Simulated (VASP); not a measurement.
LaZn: single point with PBEsol

Crystal: LaZn.

```xyz
2
Lattice="3.6892 0.0000 0.0000 0.0000 3.6892 0.0000 0.0000 0.0000 3.6892" Properties=species:S:1:pos:R:3 pbc="T T T"
La    0.0000    0.0000    0.0000
Zn    1.8446    1.8446    1.8446
```

| Quantity | Value |
| --- | --- |
| Program | VASP 6.6.1 |
| Task | single point |
| Functional | PBEsol |
| Potentials or basis | VASP PAW PBE potentials, release 64 (La, Zn) |
| Cutoff | 520 eV |
| k mesh | 12 × 12 × 12 |
| Occupations | gaussian, width 0.1 eV |
| Spin | no spin polarisation |
| Dipole correction | no |
| Further INCAR settings | ALGO = Normal; EDIFF = 1e-06; NBANDS = 18 |

```json
{
 "Pressure": "0.0 GPa"
}
```

Levels at points of the mesh, in eV from the Fermi level:
```
           k point  band 8  band 9  band 10  band 11  band 12  band 13  band 14  band 15  band 16  band 17
(0.00, 0.00, 0.00)   -6.93   -6.93    -6.16    -0.46    -0.46     1.91     1.91     1.91     2.08     2.08
(0.50, 0.00, 0.00)   -6.92   -6.89    -3.24    -2.62     0.06     1.18     1.18     1.74     1.99     2.16
(0.50, 0.50, 0.00)   -7.01   -6.81    -4.34     0.37     0.57     0.57     1.87     2.06     2.06     2.46
(0.50, 0.50, 0.50)   -6.80   -6.80    -2.24    -2.24    -2.24    -1.58     2.11     2.11     2.11     2.40
```

It took 61 s on 1 thread of AMD EPYC 9R45 (Zen 5), on a shared host, peak memory 0.2 GiB.

Caveat: the PAW data sets were made with another functional, which shifts forces and pressure a little; spin-orbit coupling is left out, which moves the levels of the heavy elements.
